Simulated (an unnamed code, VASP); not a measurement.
**SnO2: VASP beside the unnamed code**

One calculation is typed for both programs; each brings its own data sets. How far apart do they land? The cell is taken from a series of runs on this material, whose earlier steps may have relaxed, scaled, displaced or heated it; both programs get it as it stands.

Program: the unnamed code. Level of theory: plane waves, with VASP 6.6.1 beside it; PBE. Results are calculated unless marked as measured.

### Step 1. Set-up

The cell holds 3 atoms: 1 Sn and 2 O. Cell: a = 3.225 Å, b = 3.133 Å, c = 28.700 Å, α = 90.0°, β = 90.0°, γ = 121.0°. Vacuum lies along c.

### Step 2. The unnamed code: zone-centre phonons, PBE, pair 1

The unnamed code runs on its PAW soft_1 files.

Second derivatives magnify differences that forces hide, and they need a tight electronic threshold.

input.yaml reads:

```yaml
crystal:
  lattice:
    - [3.2254830621, 0.0, 0.0]
    - [-1.612741531, 2.6859137224, 0.0]
    - [0.0, 0.0, 28.7]
  atoms:
    - { symbol: Sn, position: [0.3321384996, 0.6642769993, 0.3484320557] }
    - { symbol: O, position: [0.6672640835, 0.3345281671, 0.3911473474] }
    - { symbol: O, position: [0.6672640835, 0.3345281671, 0.3057167641] }
  periodic: [true, true, false]
kpoints:
  mp_grid: { grid: [12, 12, 1] }
hamiltonian:
  xc: pbe
  pseudopotentials: { kind: paw, paw: { folder: soft_1 } }
scf:
  occupations: { method: fixed }
output:
  eigenvalues: true
phonons:
  method: dfpt
```

The run is started by

```
$ dft run input.yaml --threads 4 --pin off --max-ram 16384MiB --backend cpu --events-out ev --progress --plain --runs-dir out
```

Numbers of over 12 decimals in the logs are rounded to 6 here.

The log of the run:

```text
Warning: crystal.symmetry: narrowed to the stabiliser of the run's FFT grids — unitary ops 4 → 2. A phonons.method: dfpt run fills in the rows of the dynamical matrix that it does not solve by its symmetry operations, which is exact only for operations that map its FFT grids onto themselves: filled in by any other, the frequencies could depend on the order in which like atoms are typed, or, by more than the grids' own error, on where the crystal sits among the grids' points. Excluded: 2 operations. The run can therefore solve more perturbations, solve them on more k-points, or both, and cost more. [rest of the remark cut]
Engine: dft, aarch64-unknown-linux-gnu
Pseudopotentials: kind: paw
Pseudopotential: Sn, paw, valence charge 14, recommended cutoff 420 eV (normal), soft_1/Sn.paw
Pseudopotential: O, paw, valence charge 6, recommended cutoff 420 eV (normal), soft_1/O.paw
Functional definition: PBE
  parameter kappa = 0.804
  parameter beta = 0.066725
  exchange = pbe_x(kappa = kappa, mu = beta*pi^2/3)
  correlation = pbe_c(beta = beta)
Crystal: 3 atoms, lattice volume = 248.639 Å³
Basis set: ecut = 420 eV, 4871 PW (Γ), exchange–correlation on 48×48×384 points (8 copies of the dense FFT grid, shifted against one another)
Bands: 17, of which v1, the nominal top of the filled ones, is band 13 counted from 1 (12 counted from 0)
Symmetry: 4 space group operations
k-points: 43 of 144 (irreducible under 2 space group operations, time reversal used)
Non-local potential: Sn, projectors of the file, l = 0: 2, l = 1: 2, l = 2: 2, l = 3: 1
Non-local potential: O, projectors of the file, l = 0: 2, l = 1: 2, l = 2: 1
PAW form: soft (Blöchl's): semilocal exchange-correlation on the pseudo side does not see the compensation charge
PAW one-centre angular grid: Sn, 590 points (default); XC on 64 Gauss nodes
PAW one-centre angular grid: O, 110 points (default); XC on 64 Gauss nodes
Initial density: superposition of atomic densities (neutral atoms: chi_scale 0, normalization atom)
Initial wavefunctions: pseudopotential atomic-orbital guess
Functional: x = pbe(κ = 0.804, μ = 0.219515), c = pbe(β = 0.066725)
SCF iter   1: F=—  HF=-7160.084042 eV  |F-HF|=—  |Δ(HF+E_count)|=         —  Δρ=6.10e-2  dr2=1.14e1  ethr=3.10e-3  ⟨swp⟩=7.3  Hψ=4413  notcnv=0  defer=85
preconditioner: auto → none  [insulator: Δε(μ)=2.176 eV  Ē_g=18.324 eV  n_scr=16 (ndim 8)  ℏωp=12.0 eV  f_vac=0.800  ε∞_Penn≈1.4]
SCF iter   2: F=—  HF=-7158.622517 eV  |F-HF|=—  |Δ(HF+E_count)|=    1.46e0  Δρ=5.43e-2  dr2=5.96e0  ethr=3.10e-3  ⟨swp⟩=5.4  Hψ=2842  notcnv=0  defer=84
SCF iter   3: F=—  HF=-7157.112887 eV  |F-HF|=—  |Δ(HF+E_count)|=    1.51e0  Δρ=9.95e-3  dr2=1.20e-1  ethr=3.10e-3  ⟨swp⟩=5.2  Hψ=2605  notcnv=0  defer=83
SCF iter   4: F=—  HF=-7157.097999 eV  |F-HF|=—  |Δ(HF+E_count)|=   1.49e-2  Δρ=1.75e-3  dr2=1.13e-2  ethr=4.63e-4  ⟨swp⟩=3.8  Hψ=1901  notcnv=0  defer=83
SCF iter   5: F=—  HF=-7157.093954 eV  |F-HF|=—  |Δ(HF+E_count)|=   4.04e-3  Δρ=6.58e-4  dr2=8.45e-4  ethr=4.35e-5  ⟨swp⟩=3.4  Hψ=1525  notcnv=0  defer=86
SCF iter   6: F=—  HF=-7157.093695 eV  |F-HF|=—  |Δ(HF+E_count)|=   2.59e-4  Δρ=1.89e-4  dr2=6.71e-5  ethr=3.25e-6  ⟨swp⟩=3.6  Hψ=1793  notcnv=0  defer=86
SCF iter   7: F=—  HF=-7157.093685 eV  |F-HF|=—  |Δ(HF+E_count)|=   1.02e-5  Δρ=4.74e-5  dr2=3.25e-6  ethr=2.58e-7  ⟨swp⟩=3.1  Hψ=1630  notcnv=0  defer=86
SCF iter   8: F=—  HF=-7157.093683 eV  |F-HF|=—  |Δ(HF+E_count)|=   1.58e-6  Δρ=7.03e-6  dr2=6.99e-8  ethr=1.25e-8  ⟨swp⟩=3.0  Hψ=1641  notcnv=0  defer=84
SCF iter   9: F=—  HF=-7157.093685 eV  |F-HF|=—  |Δ(HF+E_count)|=   2.17e-6  Δρ=7.33e-7  dr2=1.34e-9  ethr=2.69e-10  ⟨swp⟩=3.8  Hψ=1644  notcnv=0  defer=84
SCF iter  10: F=-7157.093685 eV  HF=-7157.093685 eV  |F-HF|=7.09e-11  |Δ(HF+E_count)|=  3.05e-10  Δρ=1.35e-7  dr2=2.48e-11  ethr=1.00e-12  ⟨swp⟩=23.5  Hψ=9064  notcnv=0
SCF 1 converged in 10 iterations: F = -7157.093685 eV  dr2 = 2.48e-11
  greatest PAW one-centre occupation: 0.994 electrons in one spin orbital (limit 2), on the Sn atom at site 0 (counted from 0), in its partial waves of l = 2
DFPT response loops at Γ: preconditioner auto → none (the input reference at scf.mixing.eps_inf says where Resta's filter doesn't serve); β = 0.50; Broyden in place of MSR1
SCF converged after 10 iterations
Free energy (F): -7157.093685 eV
Harris-Foulkes:  -7157.093685 eV  (|F-HF|=7.09e-11)
Internal energy: -7157.093685 eV  (E = F + TS)
E sigma→0 (E₀):  -7157.093685 eV
Fermi energy:    -8.311914 eV
--- Per-component energies (eV) ---
  E_band       = -523.508712
  E_kinetic    = 501.376681
  E_local      = -44417.624527  (includes V_loc(G=0)·N_el)
  E_nonlocal   = 249.097915
  E_hartree    = 21908.149999
  E_xc         = -266.849410
  E_vxc        = -260.297163  (∫ρ·V_xc dr)
  E_paw        = -4696.340600  (= ΣΔE_a)
  E_vpaw       = -412.362899  (= ΣTr[D̂ρ^β])
  E_aug_tail   = 0.001697  (compensation charges beyond the density's cutoff)
  E_ewald      = 19565.094560
  E_smearing   = -0.000000  (= −TS)
  E_closure    = -0.000000  (closes the sum)
  Σ components = -7157.093685   (vs F -7157.093685, Δ=0.00e0)
--- Band table (eV; the first three rows and the last of 43) ---
  k-point 0: bands = [... 9 lower, -9.7452, -9.2787, -9.1597, -8.9048, -7.9240, -3.0270, -0.3558, -0.1151]
  k-point 1: bands = [... 9 lower, -10.0000, -9.4099, -9.2937, -8.8703, -7.5182, -2.6983, -0.2317, 0.0264]
  k-point 2: bands = [... 9 lower, -10.2640, -10.0041, -9.3340, -8.7719, -6.7863, -1.8942, -0.3209, 0.1877]
  k-point 42: bands = [... 9 lower, -11.4731, -11.3676, -9.9015, -8.3839, -4.6439, -2.9942, 0.8739, 0.9809]
--- Phonons (Γ-DFPT): 9 representative perturbations + reference, on 43 of 144 k-points (Σ response iterations 42) ---
  ASR residual: 9.515e-5 → 0.000e0 eV/Å²; symmetrization residual: 1.490e-5 eV/Å²
  The last average, over the group as it would stand without the narrowing to the FFT grids, took up to 2.503e-6 eV/Å² of the zone centre's force constants
  ASR residual per site (eV/Å²): 8.54e-5 9.52e-5 7.15e-5
  Γ frequencies (cm⁻¹): -175.16 -115.46 0.00 0.00 0.00 287.30 309.09 484.74 614.32
  non-analytic LO–TO correction: not included (Born effective charges unavailable; polar crystals: no LO–TO splitting at Γ)
```

It took 49 s on 4 threads of Arm Neoverse V1, shared host; peak memory 0.98 GiB.

### Step 3. VASP: zone-centre phonons, PBE, pair 1

The same cell, functional and mesh now go to VASP, with its own data sets.

Lines of VASP's logs that name or quote its potential files are left out.

INCAR reads:

```
SYSTEM = SnO2
PREC = Accurate
ENCUT = 600
EDIFF = 1E-08
NELM = 120
ISMEAR = 0
SIGMA = 0.01
LREAL = .FALSE.
ALGO = Normal
GGA = PE
NBANDS = 19
LORBIT = 11
LWAVE = .FALSE.
LCHARG = .FALSE.
ISIF = 2
IBRION = 8
LASPH = .TRUE.
GGA_COMPAT = .FALSE.
EFERMI = MIDGAP
NELMDL = -8
KPAR = 2
```

POSCAR reads:

```
SnO2
1.0
    3.2254830621      0.0000000000      0.0000000000
   -1.6127415310      2.6859137224      0.0000000000
    0.0000000000      0.0000000000     28.7000000000
Sn O
1 2
Direct
    0.3321384996      0.6642769993      0.3484320557
    0.6672640835      0.3345281671      0.3911473473
    0.6672640835      0.3345281671      0.3057167640
```

KPOINTS reads:

```
Automatic mesh
0
Gamma
12 12 1
0 0 0
```

Potentials, in the order of the species: Sn_d and O (PBE family, release 64).

The run is started by

```
$ mpirun -np 2 vasp_std
```

The log of the run:

```text
[banner, memory and clock lines left out]
running    2 mpi-ranks, on    1 nodes
 distrk:  each k-point on    1 cores,    2 groups
 distr:  one band on    1 cores,    1 groups

 POSCAR found type information on POSCAR SnO
 POSCAR found :  2 types and       3 ions
 LDA part: xc-table for (Slater+PW92), standard interpolation
 POSCAR, INCAR and KPOINTS ok, starting setup
 FFT: planning ... GRIDC
 FFT: planning ... GRID_SOFT
 FFT: planning ... GRID
 WAVECAR not read
 entering main loop
       N       E                     dE             d eps       ncg     rms          rms(c)
DAV:   1     0.246816770096E+03    0.24682E+03   -0.12302E+04  1842   0.124E+03
DAV:   2     0.179029620156E+02   -0.22891E+03   -0.22050E+03  2249   0.279E+02
DAV:   3    -0.185640117643E+02   -0.36467E+02   -0.36132E+02  1964   0.132E+02
DAV:   4    -0.196828415727E+02   -0.11188E+01   -0.11178E+01  2267   0.285E+01
DAV:   5    -0.197022874730E+02   -0.19446E-01   -0.19444E-01  2114   0.377E+00
DAV:   6    -0.197031447942E+02   -0.85732E-03   -0.85732E-03  2286   0.750E-01
DAV:   7    -0.197031807619E+02   -0.35968E-04   -0.35968E-04  2393   0.131E-01
DAV:   8    -0.197031809721E+02   -0.21026E-06   -0.21023E-06  2286   0.101E-02    0.102E+01
DAV:   9    -0.167487459022E+02    0.29544E+01   -0.15745E+01  2626   0.672E+01    0.436E+00
DAV:  10    -0.167178467794E+02    0.30899E-01   -0.11069E+00  1794   0.801E+00    0.219E+00
DAV:  11    -0.166843701123E+02    0.33477E-01   -0.15390E-01  2264   0.307E+00    0.709E-01
DAV:  12    -0.166791617546E+02    0.52084E-02   -0.18146E-02  2601   0.171E+00    0.158E-01
DAV:  13    -0.166801608216E+02   -0.99907E-03   -0.26522E-03  2032   0.504E-01    0.517E-02
DAV:  14    -0.166803623493E+02   -0.20153E-03   -0.60721E-04  2696   0.286E-01    0.291E-02
[...]
DAV:  21    -0.166807753077E+02   -0.83013E-06   -0.44606E-08  1823   0.105E-03    0.312E-04
DAV:  22    -0.166807757171E+02   -0.40939E-06   -0.27933E-08  1675   0.893E-04    0.115E-04
DAV:  23    -0.166807761443E+02   -0.42721E-06   -0.72063E-09  1698   0.454E-04    0.158E-04
DAV:  24    -0.166807763689E+02   -0.22457E-06   -0.32007E-09  1674   0.390E-04    0.406E-05
DAV:  25    -0.166807765629E+02   -0.19405E-06   -0.14421E-09  1622   0.318E-04    0.558E-05
DAV:  26    -0.166807765925E+02   -0.29582E-07   -0.10622E-10  1825   0.200E-04    0.120E-05
DAV:  27    -0.166807766238E+02   -0.31253E-07   -0.34498E-11  1595   0.906E-05    0.785E-06
DAV:  28    -0.166807766318E+02   -0.80140E-08    0.97312E-11  1589   0.707E-05
   1 F= -.16680777E+02 E0= -.16680777E+02  d E =-.866860-145
 Linear response reoptimize wavefunctions to high precision
DAV:   1    -0.166807766351E+02   -0.33024E-08    0.11255E-10  1558   0.439E-05
DAV:   2    -0.166807766351E+02    0.20009E-10    0.11515E-10  1343   0.190E-05
 Linear response DOF=           6
 Linear response progress:
  Degree of freedom:   1/  6
       N       E                     dE             d eps       ncg     rms          rms(c)
RMM:   1    -0.200285913148E+00   -0.20029E+00    0.15839E+00  3542   0.170E+01
RMM:   2    -0.205926571436E+00   -0.56407E-02   -0.17294E-02  5092   0.107E+00    0.972E-02
RMM:   3    -0.205570615950E+00    0.35596E-03   -0.14276E-03  5135   0.265E-01    0.531E-02
RMM:   4    -0.205093530266E+00    0.47709E-03   -0.14122E-04  5349   0.932E-02    0.266E-02
RMM:   5    -0.204861547345E+00    0.23198E-03   -0.32392E-05  5422   0.421E-02    0.632E-03
RMM:   6    -0.204859100952E+00    0.24464E-05   -0.49960E-06  5892   0.151E-02    0.280E-03
RMM:   7    -0.204869963920E+00   -0.10863E-04   -0.12362E-06  5757   0.563E-03    0.322E-04
RMM:   8    -0.204870725470E+00   -0.76155E-06   -0.14632E-06  5966   0.218E-03    0.297E-04
RMM:   9    -0.204873016097E+00   -0.22906E-05   -0.57190E-07  5869   0.934E-04    0.227E-05
RMM:  10    -0.204873034556E+00   -0.18458E-07   -0.29511E-07  6178   0.396E-04    0.229E-05
RMM:  11    -0.204873113549E+00   -0.78993E-07   -0.19368E-07  6168   0.185E-04    0.165E-05
RMM:  12    -0.204873172325E+00   -0.58777E-07   -0.71893E-08  6059   0.974E-05    0.372E-06
RMM:  13    -0.204873190610E+00   -0.18285E-07   -0.31183E-08  5940   0.564E-05    0.102E-06
RMM:  14    -0.204873195023E+00   -0.44133E-08   -0.10001E-08  5286   0.363E-05    0.981E-07
 first order change of Fermi-energy  -0.15454E-04
 force on displaced ion       1 direction 1 :  -7.933  -0.003   0.000
 Linear response progress:
  Degree of freedom:   2/  6
       N       E                     dE             d eps       ncg     rms          rms(c)
RMM:   1    -0.199429827024E+00   -0.19943E+00    0.16263E+00  2062   0.170E+01
RMM:   2    -0.205172894636E+00   -0.57431E-02   -0.17461E-02  2967   0.106E+00    0.974E-02
RMM:   3    -0.204815369464E+00    0.35753E-03   -0.14292E-03  3016   0.261E-01    0.536E-02
RMM:   4    -0.204354153190E+00    0.46122E-03   -0.14761E-04  3141   0.911E-02    0.271E-02
RMM:   5    -0.204132551982E+00    0.22160E-03   -0.31777E-05  3202   0.408E-02    0.794E-03
RMM:   6    -0.204115244339E+00    0.17308E-04   -0.38822E-06  3368   0.157E-02    0.344E-03
RMM:   7    -0.204124480886E+00   -0.92365E-05   -0.50144E-07  3386   0.600E-03    0.357E-04
RMM:   8    -0.204126160324E+00   -0.16794E-05   -0.42846E-08  3434   0.231E-03    0.189E-04
RMM:   9    -0.204127710395E+00   -0.15501E-05   -0.27900E-08  3441   0.959E-04    0.451E-05
[...]
RMM:   9    -0.246620233884E+00    0.41729E-05   -0.37755E-06  3219   0.566E-03    0.886E-04
RMM:  10    -0.246625056678E+00   -0.48228E-05   -0.51755E-07  3132   0.258E-03    0.306E-04
RMM:  11    -0.246625829347E+00   -0.77267E-06   -0.24542E-07  3269   0.121E-03    0.235E-04
RMM:  12    -0.246624884015E+00    0.94533E-06   -0.41271E-07  3322   0.927E-04    0.975E-05
RMM:  13    -0.246624686335E+00    0.19768E-06   -0.12449E-06  3422   0.433E-04    0.573E-05
RMM:  14    -0.246625211877E+00   -0.52554E-06    0.93357E-08  3306   0.309E-04    0.446E-05
RMM:  15    -0.246625102894E+00    0.10898E-06    0.48149E-08  3354   0.135E-04    0.262E-05
RMM:  16    -0.246625134372E+00   -0.31478E-07    0.14996E-07  3222   0.125E-04    0.214E-05
RMM:  17    -0.246625183626E+00   -0.49255E-07    0.46459E-08  3265   0.791E-05    0.499E-06
RMM:  18    -0.246625148649E+00    0.34977E-07    0.13429E-07  3296   0.388E-05    0.488E-06
RMM:  19    -0.246625159029E+00   -0.10380E-07   -0.31298E-08  3220   0.263E-05    0.854E-07
RMM:  20    -0.246625158167E+00    0.86148E-09    0.39853E-08  3182   0.135E-05    0.377E-07
 first order change of Fermi-energy  -0.13296E-02
 force on displaced ion       1 direction 3 :   0.000   0.007 -21.638
 Linear response progress:
  Degree of freedom:   4/  6
       N       E                     dE             d eps       ncg     rms          rms(c)
RMM:   1    -0.365524905556E+00   -0.36552E+00    0.24515E-01  5946   0.376E+00
RMM:   2    -0.355095106961E+00    0.10430E-01   -0.90213E-03  4722   0.979E-01    0.175E-01
RMM:   3    -0.356616048844E+00   -0.15209E-02   -0.11796E-03  4994   0.276E-01    0.954E-02
RMM:   4    -0.358105163817E+00   -0.14891E-02   -0.40180E-04  4764   0.157E-01    0.157E-02
RMM:   5    -0.358035748368E+00    0.69415E-04   -0.36360E-05  5297   0.454E-02    0.396E-03
RMM:   6    -0.357978558070E+00    0.57190E-04   -0.62570E-06  5518   0.173E-02    0.184E-03
RMM:   7    -0.357981204763E+00   -0.26467E-05   -0.14606E-06  5678   0.673E-03    0.965E-04
RMM:   8    -0.357982543151E+00   -0.13384E-05    0.10097E-06  5619   0.300E-03    0.477E-04
RMM:   9    -0.357982445486E+00    0.97665E-07    0.32472E-07  5702   0.125E-03    0.117E-04
RMM:  10    -0.357982519924E+00   -0.74438E-07   -0.16004E-07  5843   0.520E-04    0.539E-05
RMM:  11    -0.357982462735E+00    0.57189E-07   -0.44299E-08  5740   0.211E-04    0.126E-05
RMM:  12    -0.357982692611E+00   -0.22988E-06    0.49165E-08  5900   0.982E-05    0.589E-06
RMM:  13    -0.357982676419E+00    0.16192E-07   -0.28454E-09  6078   0.503E-05    0.131E-06
RMM:  14    -0.357982699662E+00   -0.23243E-07    0.12061E-08  5532   0.258E-05    0.804E-07
RMM:  15    -0.357982692698E+00    0.69648E-08    0.21160E-09  4663   0.177E-05    0.278E-07
 first order change of Fermi-energy   0.18105E-03
 force on displaced ion       2 direction 1 :  -1.176  -0.006   0.001
 Linear response progress:
  Degree of freedom:   5/  6
       N       E                     dE             d eps       ncg     rms          rms(c)
RMM:   1    -0.364121644452E+00   -0.36412E+00    0.25307E-01  3465   0.377E+00
RMM:   2    -0.354681368050E+00    0.94403E-02   -0.89099E-03  2739   0.100E+00    0.168E-01
RMM:   3    -0.356284015970E+00   -0.16026E-02   -0.11976E-03  2917   0.277E-01    0.927E-02
RMM:   4    -0.357760418870E+00   -0.14764E-02   -0.39538E-04  3057   0.155E-01    0.304E-02
RMM:   5    -0.357782439764E+00   -0.22021E-04   -0.43619E-05  3169   0.483E-02    0.116E-02
RMM:   6    -0.357681884700E+00    0.10056E-03   -0.82517E-06  3154   0.222E-02    0.178E-03
RMM:   7    -0.357679667144E+00    0.22176E-05   -0.13777E-06  3312   0.708E-03    0.120E-03
RMM:   8    -0.357687133322E+00   -0.74662E-05   -0.46568E-07  3237   0.369E-03    0.262E-04
RMM:   9    -0.357686118264E+00    0.10151E-05   -0.86360E-08  3141   0.134E-03    0.103E-04
RMM:  10    -0.357686542561E+00   -0.42430E-06   -0.16377E-07  3396   0.562E-04    0.523E-05
RMM:  11    -0.357686453223E+00    0.89338E-07   -0.67251E-08  3390   0.247E-04    0.192E-05
RMM:  12    -0.357686585844E+00   -0.13262E-06    0.24877E-08  3424   0.109E-04    0.118E-05
RMM:  13    -0.357686570896E+00    0.14948E-07    0.24989E-08  3321   0.476E-05    0.198E-06
RMM:  14    -0.357686565293E+00    0.56028E-08   -0.10624E-08  3537   0.245E-05    0.145E-06
 first order change of Fermi-energy   0.57682E-01
 force on displaced ion       2 direction 2 :  -0.000  -1.988  -0.444
 Linear response progress:
  Degree of freedom:   6/  6
       N       E                     dE             d eps       ncg     rms          rms(c)
RMM:   1    -0.409803134455E+00   -0.40980E+00    0.22380E-01  3276   0.395E+00
RMM:   2    -0.398950911661E+00    0.10852E-01   -0.12923E-02  2891   0.816E-01    0.206E-01
RMM:   3    -0.399375571827E+00   -0.42466E-03   -0.23372E-03  2998   0.327E-01    0.866E-02
RMM:   4    -0.399736760793E+00   -0.36119E-03   -0.25847E-04  2986   0.126E-01    0.765E-02
RMM:   5    -0.400017037340E+00   -0.28028E-03   -0.22036E-04  3140   0.100E-01    0.258E-02
RMM:   6    -0.400226741714E+00   -0.20970E-03   -0.39476E-05  3237   0.402E-02    0.814E-03
RMM:   7    -0.400131339582E+00    0.95402E-04   -0.38580E-06  3006   0.157E-02    0.156E-03
RMM:   8    -0.400134526258E+00   -0.31867E-05   -0.55433E-07  3021   0.506E-03    0.110E-03
RMM:   9    -0.400119713994E+00    0.14812E-04   -0.87848E-07  3045   0.419E-03    0.504E-04
RMM:  10    -0.400111237273E+00    0.84767E-05   -0.38659E-07  3212   0.234E-03    0.275E-04
RMM:  11    -0.400103981306E+00    0.72560E-05   -0.67279E-07  3294   0.133E-03    0.164E-04
RMM:  12    -0.400102417837E+00    0.15635E-05   -0.29567E-08  3174   0.727E-04    0.699E-05
RMM:  13    -0.400101506261E+00    0.91158E-06    0.48313E-07  3364   0.446E-04    0.461E-05
RMM:  14    -0.400100919494E+00    0.58677E-06   -0.63213E-07  3192   0.277E-04    0.270E-05
RMM:  15    -0.400100360272E+00    0.55922E-06    0.70381E-08  3349   0.181E-04    0.154E-05
RMM:  16    -0.400100137099E+00    0.22317E-06   -0.13266E-07  3170   0.125E-04    0.729E-06
RMM:  17    -0.400100107825E+00    0.29273E-07    0.11786E-08  3168   0.772E-05    0.480E-06
RMM:  18    -0.400100040152E+00    0.67673E-07    0.10527E-07  3302   0.731E-05    0.355E-06
RMM:  19    -0.400100019664E+00    0.20489E-07   -0.11490E-07  3357   0.312E-05    0.977E-07
RMM:  20    -0.400100017268E+00    0.23955E-08    0.76167E-11  3257   0.222E-05    0.677E-07
 first order change of Fermi-energy  -0.85100E+00
 force on displaced ion       2 direction 3 :  -0.000  -0.453 -16.530
 Linear response finished
```

[end of part 1 of 3]

[Lines on the potential files, build, host, timing and source positions are cut from VASP's logs without a mark.]

[Logs are printed without paths, hosts, clocks, repeated set-up lines and the standing remarks that a program may print on its own settings, such as how far it seeks lower states.]

[Hosts, paths, dates, database ids (printed as entryN), source tags and the programs' standing remarks are cut or masked in the printed files.]

[VASP runs that did not converge can be left out without a line of their own.]
